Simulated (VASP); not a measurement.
A convergence study with VASP on BN (hex): one setting is varied, all else stays as given below, so the limit is that of these other settings. The Γ modes are without LO–TO splitting, so the longitudinal optical mode of this polar crystal lies higher than the highest mode listed.

```yaml
crystal:
  lattice:
    - [1.25200, -2.16853, 0.00000]
    - [1.25200, 2.16853, 0.00000]
    - [0.00000, 0.00000, 6.66000]
  atoms:
    - { symbol: B, position: [0.33333, 0.66667, 0.25000] }
    - { symbol: B, position: [0.66667, 0.33333, 0.75000] }
    - { symbol: N, position: [0.66667, 0.33333, 0.25000] }
    - { symbol: N, position: [0.33333, 0.66667, 0.75000] }
```

Computed with LDA (Ceperley-Alder, Perdew-Zunger), VASP's LDA PAW potentials (set 64) (plane waves; VASP). The tightest run used: 700 eV cut-off, 20×20×7 Γ-centred mesh, Gaussian smearing of 0.010 eV, potentials B N.

```tsv
setting	mean ε∞	highest Γ mode (cm⁻¹)	irreducible k-points
4×4×1 mesh	4.21	1355.9	4
6×6×2 mesh	4.13	1349.5	14
10×10×4 mesh	4.14	1350.0	42
```

Q: These are the cheaper rows. Estimate the results at 20×20×7 mesh, and how far the last row shown lies from them.

A: 
```json
[
 {"quantity": "mean ε∞", "tightest run": "4.14", "last row shown is off by": "0.00"},
 {"quantity": "highest Γ mode (cm⁻¹)", "tightest run": "1350.0", "last row shown is off by": "0.0"}
]
```

The compound is BN in the hex structure. The cell was not relaxed at this level.
